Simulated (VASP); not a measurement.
# A VASP study of SiO2 (Cristobalite) (PBE): structure first, properties next, part 4 of 7

Aim: relax SiO2 (Cristobalite), then compute properties on the relaxed cell. The start is a cell from a database of measured crystal structures.

VASP 6.6.1; PBE; plane waves and PAW (Si, O).

So far, gap on the k-mesh (eV): step 2 (full relaxation (PBE)) 5.51; step 3 (k-mesh 5×5×3) 5.50.

The database entry behind the starting cell lists a temperature of 340 K, so it need not match the best structure at ambient conditions.

**6. Total and projected DOS (PBE)**

A density of states needs more k-points than a total energy; ISMEAR = -5 takes tetrahedra, and LORBIT projects the states on the PAW spheres. The mesh is finer than in the run before.

INCAR reads:

```
SYSTEM = SiO2
PREC = Accurate
ENCUT = 520
EDIFF = 1E-06
NELM = 100
ISMEAR = -5
SIGMA = 0.05
LREAL = .FALSE.
ALGO = Normal
GGA = PE
NBANDS = 60
LORBIT = 11
LWAVE = .FALSE.
LCHARG = .FALSE.
KPAR = 8
NEDOS = 2001
```

POSCAR reads:

```
SiO2
1.0
    5.0878797898      0.0000000000      0.0000000000
    0.0000000000      5.0878797898      0.0000000000
    0.0000000000      0.0000000000      7.0989239503
Si O
4 8
Direct
    0.2939156552      0.2939156552      0.0000000000
    0.2060843448      0.7939156552      0.2500000000
    0.7060843448      0.7060843448      0.5000000000
    0.7939156552      0.2060843448      0.7500000000
    0.2413494517      0.0931097110      0.1739663312
    0.4068902890      0.7413494517      0.4239663312
    0.7586505483      0.9068902890      0.6739663312
    0.5931097110      0.2586505483      0.9239663312
    0.7413494517      0.4068902890      0.5760336688
    0.9068902890      0.7586505483      0.3260336688
    0.2586505483      0.5931097110      0.0760336688
    0.0931097110      0.2413494517      0.8260336688
```

KPOINTS reads:

```
Automatic mesh
0
Gamma
7 7 5
0 0 0
```

The projector-augmented-wave data sets are Si and O (PBE family, release 64).

The run is started by

```bash
$ mpirun -np 8 vasp_std
```

The program printed:

```text
[... set-up lines as in an earlier step ...]
 entering main loop
       N       E                     dE             d eps       ncg     rms          rms(c)
DAV:   1     0.342659123673E+03    0.34266E+03   -0.31145E+04  3600   0.964E+02
DAV:   2    -0.820529677463E+02   -0.42471E+03   -0.40859E+03  4372   0.247E+02
DAV:   3    -0.107599381959E+03   -0.25546E+02   -0.25346E+02  4504   0.594E+01
DAV:   4    -0.107853337009E+03   -0.25396E+00   -0.25381E+00  4280   0.658E+00
DAV:   5    -0.107856054058E+03   -0.27170E-02   -0.27168E-02  4452   0.658E-01    0.289E+01
DAV:   6    -0.949266894918E+02    0.12929E+02   -0.33028E+01  3932   0.238E+01    0.140E+01
DAV:   7    -0.949428339315E+02   -0.16144E-01   -0.12233E+00  4120   0.381E+00    0.492E+00
DAV:   8    -0.949285098901E+02    0.14324E-01   -0.54456E-02  4364   0.126E+00    0.205E+00
DAV:   9    -0.949390850579E+02   -0.10575E-01   -0.41409E-02  3984   0.946E-01    0.357E-01
DAV:  10    -0.949417874924E+02   -0.27024E-02   -0.27585E-03  3900   0.197E-01    0.923E-02
DAV:  11    -0.949418237484E+02   -0.36256E-04   -0.38938E-04  4360   0.956E-02    0.279E-02
DAV:  12    -0.949418365223E+02   -0.12774E-04   -0.24380E-05  4060   0.185E-02    0.232E-02
DAV:  13    -0.949418400019E+02   -0.34796E-05   -0.62311E-06  3600   0.111E-02    0.360E-03
DAV:  14    -0.949418405201E+02   -0.51812E-06   -0.26915E-07  3380   0.245E-03
   1 F= -.94941841E+02 E0= -.94941841E+02  d E =0.000000E+00
```

The job ended after 43 s (8 MPI ranks of AMD EPYC 7R43, shared host; peak memory 3.4 GiB; 5.6 min of CPU time).

Parts of OUTCAR (step 6):

```text
   k-points           NKPTS =     30   k-points in BZ     NKDIM =     30   number of bands    NBANDS=     60

   NELECT =      64.0000    total number of electrons

 E-fermi :  -0.2859

 k-point     2 :       0.1429    0.0000    0.0000
  band No.  band energies     occupation
    ...
     28      -1.4081      2.00000
     29      -1.0086      2.00000
     30      -0.6233      2.00000
     31      -0.5660      2.00000
     32      -0.3644      2.00000
     33       5.4133      0.00000
     34       8.4027      0.00000
     35       8.4041      0.00000
     36       8.5771      0.00000
     37       8.6096      0.00000
    ...

  Total       -0.0446462     -0.0446462      0.0309494      0.0000000      0.0000000     -0.0000000
  in kB       -0.3892503     -0.3892503      0.2698341      0.0000000      0.0000000     -0.0000000
  external PRESSURE =      -0.1695555 kB  Pullay stress =       0.0000000 kB

 POSITION                                       TOTAL-FORCE (eV/Angst)
 -----------------------------------------------------------------------------------
      1.49541      1.49541      0.00000         0.003804      0.003804      0.000000
      1.04853      4.03935      1.77473        -0.003804      0.003804      0.000000
      3.59247      3.59247      3.54946        -0.003804     -0.003804      0.000000
      4.03935      1.04853      5.32419         0.003804     -0.003804      0.000000
      1.22796      0.47373      1.23497        -0.004254     -0.006494     -0.002344
      2.07021      3.77190      3.00970         0.006494     -0.004254     -0.002344
      3.85992      4.61415      4.78444         0.004254      0.006494     -0.002344
      3.01767      1.31598      6.55917        -0.006494      0.004254     -0.002344
      3.77190      2.07021      4.08922        -0.004254      0.006494      0.002344
      4.61415      3.85992      2.31449         0.006494      0.004254      0.002344
      1.31598      3.01767      0.53976         0.004254     -0.006494      0.002344
      0.47373      1.22796      5.86395        -0.006494     -0.004254      0.002344
 -----------------------------------------------------------------------------------
    total drift:                                0.000000     -0.000000      0.000000

  FREE ENERGIE OF THE ION-ELECTRON SYSTEM (eV)
  ---------------------------------------------------
  free  energy   TOTEN  =       -94.9418405201 eV

  energy  without entropy=      -94.9418405201  energy(sigma->0) =      -94.94184052

[... 10 parts as in an earlier step ...]

[... 6 further parts left out ...]
```

This step gave:

* irreducible k-points: 30
* free energy (TOTEN): -94.9418 eV
* Fermi energy: -0.2859 eV
* pressure: -0.01696 GPa

The density of states has structure finer than the step of the table below, so its rows give means over 1 eV, whole bins alone (the curve runs from -12.0 to 9.61 eV). Peaks (eV: height): total -5.3: 21.7, -2.6: 14.5, -2.3: 18.7, -1.8: 19.2; O p -5.3: 13.2, -2.3: 11.4, -1.8: 12.5, -0.4: 9.71; O s 7.9: 0.369, 8.8: 0.647, 9.0: 0.546, 9.4: 0.360; Si p -5.3: 4.76, 8.8: 1.39; Si s -8.3: 0.986, -6.7: 0.469, 9.0: 0.604, 9.4: 0.665.

States under -12.0 eV and over 9.6 eV are left out. Density of states against energy, zero at the valence-band top; means over each step; values in states/eV/cell:

```
energy (eV)    total      O p     O s     Si p     Si s
        -11        0        0       0        0        0
        -10  0.00904  0.00400  4.8e-5   5.8e-5  0.00349
         -9     1.52    0.692  0.0345   0.0561    0.494
         -8     2.46     1.17  0.0822    0.176    0.643
         -7     2.19     1.15  0.0714    0.292    0.327
         -6     2.86     1.60  0.0408    0.546    0.147
         -5     6.96     4.22  0.0117     1.52  0.00902
         -4        0        0       0        0        0
         -3     6.90     3.84   0.124    0.205   0.0304
         -2     12.3     7.73  0.0989    0.180   0.0291
         -1     8.89     6.16  0.0564   0.0816   0.0351
          0     3.88     2.86  0.0159   0.0226   0.0104
          1        0        0       0        0        0
          2        0        0       0        0        0
          3        0        0       0        0        0
          4        0        0       0        0        0
          5   1.2e-4        0  2.1e-5        0   8.2e-6
          6    0.390   0.0225  0.0664  0.00264   0.0338
          7     1.16    0.114   0.176   0.0263   0.0979
          8     2.16    0.249   0.286    0.129    0.199
          9     7.33    0.787   0.345    0.808    0.398
```

The gap on this mesh is 5.50 eV. In the top eV of the valence band the largest shares in the PAW spheres are O p 72 %. The rest lies in smaller channels or between the spheres.

**7. Response to an electric field (PBE)**

The response to a static field gives the electronic dielectric tensor and the Born charges. It needs tightly converged orbitals, hence the small EDIFF.

INCAR reads:

```
SYSTEM = SiO2
PREC = Accurate
ENCUT = 520
EDIFF = 1E-08
NELM = 100
ISMEAR = 0
SIGMA = 0.01
LREAL = .FALSE.
ALGO = Normal
GGA = PE
NBANDS = 44
LORBIT = 11
LWAVE = .FALSE.
LCHARG = .FALSE.
KPAR = 8
LEPSILON = .TRUE.
```

POSCAR is that of step 6.

KPOINTS is that of step 6.

The run is started by

```bash
$ mpirun -np 8 vasp_std
```

The program printed:

```text
[... set-up lines as in an earlier step ...]
 entering main loop
       N       E                     dE             d eps       ncg     rms          rms(c)
DAV:   1     0.410474200201E+03    0.41047E+03   -0.32517E+04  2648   0.131E+03
DAV:   2    -0.748253439797E+02   -0.48530E+03   -0.46871E+03  3392   0.310E+02
DAV:   3    -0.107401912719E+03   -0.32577E+02   -0.32423E+02  3208   0.856E+01
DAV:   4    -0.107847539217E+03   -0.44563E+00   -0.44473E+00  3304   0.110E+01
DAV:   5    -0.107855852101E+03   -0.83129E-02   -0.83080E-02  3212   0.147E+00    0.288E+01
DAV:   6    -0.949175161156E+02    0.12938E+02   -0.50484E+01  3088   0.324E+01    0.135E+01
DAV:   7    -0.949399704571E+02   -0.22454E-01   -0.14236E+00  3080   0.498E+00    0.497E+00
DAV:   8    -0.949286589831E+02    0.11311E-01   -0.67297E-02  3260   0.161E+00    0.197E+00
DAV:   9    -0.949393043679E+02   -0.10645E-01   -0.40785E-02  3000   0.121E+00    0.374E-01
DAV:  10    -0.949419285753E+02   -0.26242E-02   -0.48260E-03  2892   0.325E-01    0.127E-01
DAV:  11    -0.949418244723E+02    0.10410E-03   -0.14197E-03  3216   0.192E-01    0.209E-02
DAV:  12    -0.949418358983E+02   -0.11426E-04   -0.34313E-05  3020   0.303E-02    0.200E-02
DAV:  13    -0.949418398427E+02   -0.39445E-05   -0.10093E-05  2928   0.159E-02    0.385E-03
DAV:  14    -0.949418404928E+02   -0.65004E-06   -0.34307E-07  3228   0.335E-03    0.944E-04
DAV:  15    -0.949418404910E+02    0.18117E-08   -0.17510E-08  2368   0.700E-04
   1 F= -.94941840E+02 E0= -.94941840E+02  d E =-.490628E-39
 Linear response reoptimize wavefunctions to high precision
DAV:   1    -0.949418404808E+02    0.10138E-07   -0.10571E-08  2412   0.525E-04
DAV:   2    -0.949418404810E+02   -0.14279E-09   -0.10198E-09  1804   0.164E-04
DAV:   3    -0.949418404809E+02    0.32742E-10   -0.17129E-10  1668   0.631E-05
 Linear response G [H, r] |phi>, progress :
  Direction:   1
       N       E                     dE             d eps       ncg     rms
RMM:   1    -0.238090740993E+03   -0.23809E+03    0.26813E+02  5948   0.962E+01
RMM:   2    -0.226293353168E+03    0.11797E+02   -0.14334E+01  4581   0.181E+01
RMM:   3    -0.226428663457E+03   -0.13531E+00   -0.30419E-01  4761   0.231E+00
RMM:   4    -0.226434137057E+03   -0.54736E-02   -0.84797E-03  4961   0.388E-01
RMM:   5    -0.226434302598E+03   -0.16554E-03   -0.75073E-05  5051   0.721E-02
RMM:   6    -0.226434309192E+03   -0.65939E-05    0.29701E-04  5375   0.177E-02
RMM:   7    -0.226434310036E+03   -0.84476E-06    0.30605E-04  5670   0.911E-03
RMM:   8    -0.226434308105E+03    0.19316E-05    0.33269E-04  5720   0.780E-03
RMM:   9    -0.226434308777E+03   -0.67266E-06    0.34471E-04  5759   0.767E-03
RMM:  10    -0.226434310983E+03   -0.22053E-05    0.41408E-04  5665   0.765E-03
RMM:  11    -0.226434308123E+03    0.28596E-05    0.36246E-04  5721   0.772E-03
 Linear response G [H, r] |phi>, progress :
  Direction:   2
       N       E                     dE             d eps       ncg     rms
RMM:   1    -0.239878478237E+03   -0.23988E+03    0.26098E+02  5829   0.962E+01
RMM:   2    -0.234237548551E+03    0.56409E+01   -0.12675E+01  4574   0.177E+01
RMM:   3    -0.234368393270E+03   -0.13084E+00   -0.28941E-01  4750   0.229E+00
RMM:   4    -0.234373591107E+03   -0.51978E-02   -0.73903E-03  4964   0.358E-01
RMM:   5    -0.234373705962E+03   -0.11485E-03   -0.59697E-04  5054   0.656E-02
RMM:   6    -0.234373712195E+03   -0.62333E-05   -0.31578E-04  5330   0.161E-02
RMM:   7    -0.234373717220E+03   -0.50243E-05   -0.35251E-04  5619   0.815E-03
RMM:   8    -0.234373725907E+03   -0.86872E-05   -0.43089E-04  5704   0.694E-03
RMM:   9    -0.234373722716E+03    0.31911E-05   -0.39585E-04  5705   0.680E-03
RMM:  10    -0.234373714486E+03    0.82301E-05   -0.27299E-04  5635   0.679E-03
RMM:  11    -0.234373725860E+03   -0.11375E-04   -0.33146E-04  5665   0.684E-03
 Linear response G [H, r] |phi>, progress :
  Direction:   3
       N       E                     dE             d eps       ncg     rms
RMM:   1    -0.238900240141E+03   -0.23890E+03    0.26390E+02  5898   0.966E+01
RMM:   2    -0.230190270842E+03    0.87100E+01   -0.13474E+01  4567   0.179E+01
RMM:   3    -0.230342965333E+03   -0.15269E+00   -0.26604E-01  4755   0.221E+00
RMM:   4    -0.230348228470E+03   -0.52631E-02   -0.73255E-03  4987   0.377E-01
RMM:   5    -0.230348387886E+03   -0.15942E-03    0.39626E-04  5038   0.689E-02
RMM:   6    -0.230348393118E+03   -0.52317E-05    0.74268E-04  5340   0.168E-02
RMM:   7    -0.230348389738E+03    0.33794E-05    0.79193E-04  5612   0.866E-03
RMM:   8    -0.230348384757E+03    0.49817E-05    0.84077E-04  5632   0.744E-03
RMM:   9    -0.230348382198E+03    0.25589E-05    0.90958E-04  5649   0.732E-03
RMM:  10    -0.230348385666E+03   -0.34683E-05    0.95236E-04  5562   0.730E-03
RMM:  11    -0.230348377316E+03    0.83501E-05    0.68994E-04  5611   0.736E-03
 Linear response to external field (no local field effect), progress :
  Direction:   1
       N       E                     dE             d eps       ncg     rms          rms(c)
RMM:   1    -0.615830747085E+00   -0.61583E+00   -0.14987E+00  4823   0.281E+00
RMM:   2    -0.620510244577E+00   -0.46795E-02   -0.13853E-02  4662   0.476E-01
RMM:   3    -0.620650534712E+00   -0.14029E-03   -0.23917E-04  4842   0.562E-02
RMM:   4    -0.620655698654E+00   -0.51639E-05   -0.81789E-06  4950   0.957E-03
RMM:   5    -0.620655878651E+00   -0.18000E-06   -0.50206E-07  5011   0.206E-03
RMM:   6    -0.620655890150E+00   -0.11498E-07   -0.12234E-07  4905   0.631E-04
RMM:   7    -0.620655890391E+00   -0.24105E-09   -0.10086E-07  4494   0.388E-04
RMM:   8    -0.620655890395E+00   -0.42030E-11   -0.99730E-08  4191   0.350E-04
 change of polarisation eV/A/(eV/A) component  1 :     1.241    -0.004    -0.017
 dielectric tensor                  component  1 :     2.222    -0.004    -0.017
 Linear response to external field (no local field effect), progress :
  Direction:   2
       N       E                     dE             d eps       ncg     rms          rms(c)
RMM:   1    -0.711255599010E+00   -0.71126E+00   -0.19175E+00  4831   0.296E+00
RMM:   2    -0.717607674336E+00   -0.63521E-02   -0.16094E-02  4693   0.496E-01
RMM:   3    -0.717792247662E+00   -0.18457E-03   -0.29197E-04  4861   0.584E-02
RMM:   4    -0.717798928084E+00   -0.66804E-05   -0.99024E-06  4965   0.996E-03
RMM:   5    -0.717799158418E+00   -0.23033E-06   -0.56559E-07  5018   0.212E-03
RMM:   6    -0.717799171803E+00   -0.13385E-07   -0.96049E-08  4865   0.616E-04
RMM:   7    -0.717799172418E+00   -0.61510E-09   -0.71697E-08  4453   0.356E-04
 change of polarisation eV/A/(eV/A) component  2 :    -0.004     1.436     0.001
 dielectric tensor                  component  2 :    -0.004     2.414     0.001
 Linear response to external field (no local field effect), progress :
  Direction:   3
       N       E                     dE             d eps       ncg     rms          rms(c)
RMM:   1    -0.674157100550E+00   -0.67416E+00   -0.17642E+00  4812   0.293E+00
RMM:   2    -0.678811553939E+00   -0.46545E-02   -0.15268E-02  4663   0.491E-01
RMM:   3    -0.678966839626E+00   -0.15529E-03   -0.27502E-04  4845   0.580E-02
RMM:   4    -0.678973088307E+00   -0.62487E-05   -0.90731E-06  4962   0.988E-03
RMM:   5    -0.678973296678E+00   -0.20837E-06   -0.58219E-07  5035   0.212E-03
RMM:   6    -0.678973310220E+00   -0.13542E-07   -0.10867E-07  4915   0.636E-04
RMM:   7    -0.678973312202E+00   -0.19818E-08   -0.99588E-08  4487   0.382E-04
 change of polarisation eV/A/(eV/A) component  3 :    -0.017     0.001     1.358
 dielectric tensor                  component  3 :    -0.017     0.001     2.337
 Linear response to external field, progress :
  Direction:   1
       N       E                     dE             d eps       ncg     rms          rms(c)
RMM:   1    -0.663543156003E+00   -0.66354E+00   -0.17081E+00 11598   0.288E+00
RMM:   2    -0.669058963451E+00   -0.55158E-02   -0.14974E-02 11292   0.486E-01    0.142E+00
RMM:   3    -0.643377267902E+00    0.25682E-01   -0.30025E-02 11436   0.744E-01    0.818E-01
RMM:   4    -0.665307274122E+00   -0.21930E-01   -0.24042E-02 11727   0.658E-01    0.185E-01
RMM:   5    -0.679417260208E+00   -0.14110E-01   -0.18917E-03 11687   0.172E-01    0.711E-02
RMM:   6    -0.683261146386E+00   -0.38439E-02   -0.40570E-04 11150   0.787E-02    0.134E-02
RMM:   7    -0.683822578523E+00   -0.56143E-03   -0.36294E-05 11958   0.173E-02    0.841E-03
RMM:   8    -0.684199490737E+00   -0.37691E-03   -0.16149E-05 11079   0.107E-02    0.132E-03
RMM:   9    -0.684192626180E+00    0.68646E-05   -0.19866E-05 11922   0.196E-03    0.712E-04
RMM:  10    -0.684178926941E+00    0.13699E-04   -0.15457E-05 11875   0.110E-03    0.177E-04
RMM:  11    -0.684172907428E+00    0.60195E-05   -0.14457E-05 11689   0.455E-04    0.683E-05
RMM:  12    -0.684172545847E+00    0.36158E-06   -0.13657E-05 11317   0.362E-04    0.434E-05
RMM:  13    -0.684171656832E+00    0.88902E-06   -0.14650E-05 10476   0.318E-04    0.171E-05
RMM:  14    -0.684171771719E+00   -0.11489E-06   -0.13207E-05  9400   0.300E-04    0.405E-06
 change of polarisation eV/A/(eV/A) component  1 :     1.246    -0.001    -0.004
 dielectric tensor                  component  1 :     2.227    -0.001    -0.004
 Linear response to external field, progress :
  Direction:   2
       N       E                     dE             d eps       ncg     rms          rms(c)
RMM:   1    -0.663543181543E+00   -0.66354E+00   -0.17081E+00 11598   0.288E+00
RMM:   2    -0.669059020799E+00   -0.55158E-02   -0.14973E-02 11293   0.486E-01    0.142E+00
RMM:   3    -0.643271054857E+00    0.25788E-01   -0.28967E-02 11434   0.744E-01    0.818E-01
RMM:   4    -0.665292420533E+00   -0.22021E-01   -0.23897E-02 11725   0.658E-01    0.185E-01
RMM:   5    -0.679408458642E+00   -0.14116E-01   -0.18039E-03 11689   0.172E-01    0.711E-02
RMM:   6    -0.683255677472E+00   -0.38472E-02   -0.35167E-04 11146   0.787E-02    0.134E-02
RMM:   7    -0.683819648099E+00   -0.56397E-03   -0.77250E-06 11956   0.173E-02    0.841E-03
RMM:   8    -0.684199829050E+00   -0.38018E-03   -0.20198E-05 11082   0.107E-02    0.132E-03
RMM:   9    -0.684193755408E+00    0.60736E-05   -0.31419E-05 11926   0.196E-03    0.712E-04
RMM:  10    -0.684179812481E+00    0.13943E-04   -0.24963E-05 11883   0.111E-03    0.176E-04
RMM:  11    -0.684173828664E+00    0.59838E-05   -0.24085E-05 11684   0.459E-04    0.683E-05
RMM:  12    -0.684173487764E+00    0.34090E-06   -0.23443E-05 11330   0.366E-04    0.435E-05
RMM:  13    -0.684172628079E+00    0.85969E-06   -0.24672E-05 10487   0.322E-04    0.172E-05
RMM:  14    -0.684172736472E+00   -0.10839E-06   -0.24024E-05  9407   0.305E-04    0.421E-06
 change of polarisation eV/A/(eV/A) component  2 :    -0.001     1.246    -0.006
 dielectric tensor                  component  2 :    -0.001     2.227    -0.006
 Linear response to external field, progress :
  Direction:   3
       N       E                     dE             d eps       ncg     rms          rms(c)
RMM:   1    -0.674157100550E+00   -0.67416E+00   -0.17642E+00  6258   0.293E+00
RMM:   2    -0.678811550545E+00   -0.46544E-02   -0.15267E-02  6083   0.491E-01    0.152E+00
RMM:   3    -0.640443882093E+00    0.38368E-01   -0.96358E-02  6342   0.114E+00    0.825E-01
RMM:   4    -0.647997613136E+00   -0.75537E-02   -0.15388E-02  6398   0.511E-01    0.365E-01
RMM:   5    -0.672116067407E+00   -0.24118E-01   -0.92022E-03  6266   0.375E-01    0.757E-02
RMM:   6    -0.676480937444E+00   -0.43649E-02   -0.85717E-04  6284   0.910E-02    0.260E-02
RMM:   7    -0.676860663684E+00   -0.37973E-03   -0.17610E-05  6463   0.287E-02    0.775E-03
RMM:   8    -0.677240047547E+00   -0.37938E-03    0.32540E-05  6344   0.107E-02    0.341E-03
RMM:   9    -0.677275460959E+00   -0.35413E-04   -0.16663E-06  6474   0.368E-03    0.824E-04
RMM:  10    -0.677264323346E+00    0.11138E-04   -0.35022E-06  6495   0.125E-03    0.335E-04
RMM:  11    -0.677265307931E+00   -0.98459E-06    0.37473E-07  6305   0.423E-04    0.174E-04
RMM:  12    -0.677265225698E+00    0.82233E-07    0.13606E-06  6196   0.351E-04    0.364E-05
RMM:  13    -0.677265032175E+00    0.19352E-06    0.45543E-07  5774   0.303E-04    0.795E-06
 change of polarisation eV/A/(eV/A) component  3 :    -0.017    -0.002     1.235
 dielectric tensor                  component  3 :    -0.017    -0.002     2.216
 Born effective charges drift removed
```

The job ended after 7.4 min (8 MPI ranks; peak memory 9.8 GiB).

(Continued in part 5 of 7.)

[Lines on the potential files, build, host, timing and source positions are cut from VASP's logs without a mark.]

[Logs are printed without paths, hosts, clocks, repeated set-up lines and the standing remarks that a program may print on its own settings, such as how far it seeks lower states.]

[Hosts, paths, dates, database ids (printed as entryN), source tags and the programs' standing remarks are cut or masked in the printed files.]

[A measured line is paired with the nearest computed mode of its activity, which favours agreement.]

[In band tables of VASP the shares of atoms and orbitals are scaled to a sum of 1 inside the atoms' spheres.]
